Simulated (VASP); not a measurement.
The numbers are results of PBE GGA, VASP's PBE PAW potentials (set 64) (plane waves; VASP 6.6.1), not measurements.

VASP ran on this input.

**KPOINTS**
```
Automatic mesh
0
Gamma
12 12 9
0 0 0
```

**INCAR**
```
ALGO=Normal
EDIFF=1E-6
ENCUT=400
GGA=PE
ISIF=2
ISMEAR=1
ISPIN=2
LASPH=T
LCHARG=F
LMAXMIX=6
LORBIT=10
LREAL=F
LWAVE=F
MAGMOM=3.0 0.0
NELM=100
PREC=Accurate
SIGMA=0.1
SYSTEM=FePt
```

**POSCAR**
```
FePt
2.7274710
  1.0000000000   0.0000000000   0.0000000000
  0.0000000000   1.0244240910   0.0000000000
  0.0000000000   0.0000000000   1.3481177252
Fe Pt
1 1
direct
  0.0000000000   0.0000000000   0.0000000000
  0.5282590000   0.5000000000   0.5000000000
```

POTCAR, in this order: Fe Pt (PBE.64 set). Program: vasp_std.

Output

### OSZICAR
```
       N       E                     dE             d eps       ncg     rms          rms(c)
DAV:   1     0.772855834656E+02    0.77286E+02   -0.74523E+03 15428   0.108E+03
DAV:   2    -0.135788993083E+02   -0.90864E+02   -0.81288E+02 15099   0.229E+02
DAV:   3    -0.161557484034E+02   -0.25768E+01   -0.25085E+01 18650   0.466E+01
DAV:   4    -0.161833535245E+02   -0.27605E-01   -0.27597E-01 16875   0.417E+00
DAV:   5    -0.161841347382E+02   -0.78121E-03   -0.78120E-03 19725   0.790E-01    0.164E+01
DAV:   6    -0.174454874627E+02   -0.12614E+01   -0.15238E+01 15870   0.856E+01    0.246E+01
DAV:   7    -0.148846237473E+02    0.25609E+01   -0.86826E+00 18892   0.807E+01    0.842E+00
DAV:   8    -0.148635709377E+02    0.21053E-01   -0.47557E-01 17681   0.105E+01    0.402E+00
DAV:   9    -0.147858018376E+02    0.77769E-01   -0.12112E-01 21508   0.736E+00    0.181E+00
DAV:  10    -0.147769767540E+02    0.88251E-02   -0.41990E-02 22489   0.399E+00    0.710E-01
DAV:  11    -0.147756400926E+02    0.13367E-02   -0.44719E-03 21664   0.126E+00    0.268E-01
DAV:  12    -0.147755027238E+02    0.13737E-03   -0.41645E-04 19538   0.284E-01    0.853E-02
DAV:  13    -0.147754991746E+02    0.35492E-05   -0.38202E-05 19205   0.123E-01    0.393E-02
DAV:  14    -0.147754973937E+02    0.17809E-05   -0.80214E-06 19259   0.577E-02    0.149E-02
DAV:  15    -0.147754981823E+02   -0.78857E-06   -0.24327E-06 12690   0.313E-02
   1 F= -.14775498E+02 E0= -.14775243E+02  d E =-.766279E-03  mag=     3.3485
```

File OUTCAR:
```
------------------------ aborting loop because EDIFF is reached ----------------------------------------
  FORCE on cell =-STRESS in cart. coord.  units (eV):
  Direction    XX          YY          ZZ          XY          YZ          ZX
  --------------------------------------------------------------------------------------
  Total        0.2879142     -0.7317337      0.5502438      0.0000000      0.0000000      0.0000000
  in kB       16.4621150    -41.8384552     31.4613785      0.0000000      0.0000000      0.0000000
  external PRESSURE =       2.0283461 kB  Pullay stress =       0.0000000 kB
  volume of cell :       28.02
      direct lattice vectors                 reciprocal lattice vectors
     2.727471000  0.000000000  0.000000000     0.366640012  0.000000000  0.000000000
     0.000000000  2.794087000  0.000000000     0.000000000  0.357898662  0.000000000
     0.000000000  0.000000000  3.676952000     0.000000000  0.000000000  0.271964388
 POSITION                                       TOTAL-FORCE (eV/Angst)
 -----------------------------------------------------------------------------------
      0.00000      0.00000      0.00000         0.319935      0.000000      0.000000
      1.44081      1.39704      1.83848        -0.319935      0.000000      0.000000
 -----------------------------------------------------------------------------------
    total drift:                               -0.000131      0.000000     -0.000000
  FREE ENERGIE OF THE ION-ELECTRON SYSTEM (eV)
  ---------------------------------------------------
  free  energy   TOTEN  =       -14.7754981823 eV

  energy  without entropy=      -14.7747319032  energy(sigma->0) =      -14.77524276

 total charge

# of ion       s       p       d       tot
------------------------------------------
    1        0.408   0.444   6.110   6.961
    2        0.706   0.642   8.048   9.397
--------------------------------------------------
tot          1.114   1.086  14.158  16.358

 magnetization (x)

# of ion       s       p       d       tot
------------------------------------------
    1        0.007  -0.006   2.965   2.966
    2       -0.026  -0.064   0.449   0.359
--------------------------------------------------
tot         -0.019  -0.070   3.414   3.325
```
(Selected blocks of OUTCAR.)

File OUTCAR:
```
 val. band max:        8.5032141637   @ k =   0.1667   0.2500   0.2222

 cond. band min:       8.5054473695   @ k =   0.1667   0.0000   0.1111


 Fermi energy:         8.5054082982

 spin component 1

 k-point     1 :       0.0000    0.0000    0.0000
  band No.  band energies     occupation
      1      -0.9741      1.00000
      2       2.2632      1.00000
      3       2.4475      1.00000
      4       4.8896      1.00000
      5       5.1549      1.00000
      6       5.6433      1.00000
      7       6.2570      1.00000
      8       6.6190      1.00000
      9       7.8925      1.00000
     10       8.0407      1.00000
     11       8.0579      1.00000
     12      11.1237      0.00000
     13      18.5289      0.00000
     14      19.2567      0.00000
     15      20.2636      0.00000

 k-point     2 :       0.0833    0.0000    0.0000
  band No.  band energies     occupation
      1      -0.7934      1.00000
      2       2.3652      1.00000
      3       2.5646      1.00000
      4       4.9418      1.00000
      5       5.0847      1.00000
      6       5.7001      1.00000
      7       6.2129      1.00000
      8       6.6050      1.00000
      9       7.5561      1.00000
     10       7.7209      1.00000
     11       8.0095      1.00000
     12      11.7770      0.00000
     13      18.2918      0.00000
     14      19.4373      0.00000
     15      19.5982      0.00000

 k-point     3 :       0.1667    0.0000    0.0000
  band No.  band energies     occupation
      1      -0.2776      1.00000
      2       2.6037      1.00000
      3       2.9486      1.00000
      4       4.8840      1.00000
      5       5.0945      1.00000
      6       5.8202      1.00000
      7       6.0945      1.00000
      8       6.6134      1.00000
      9       6.6978      1.00000
     10       7.2872      1.00000
     11       7.8668      1.00000
     12      13.1517      0.00000
     13      16.7854      0.00000
...
```

Unless said otherwise, spin-orbit coupling is left out, though it shifts the bands of the heavy elements here.

The compound is FePt in the L1_0 structure. The cell was not relaxed at this level, atoms are displaced from their ideal sites.
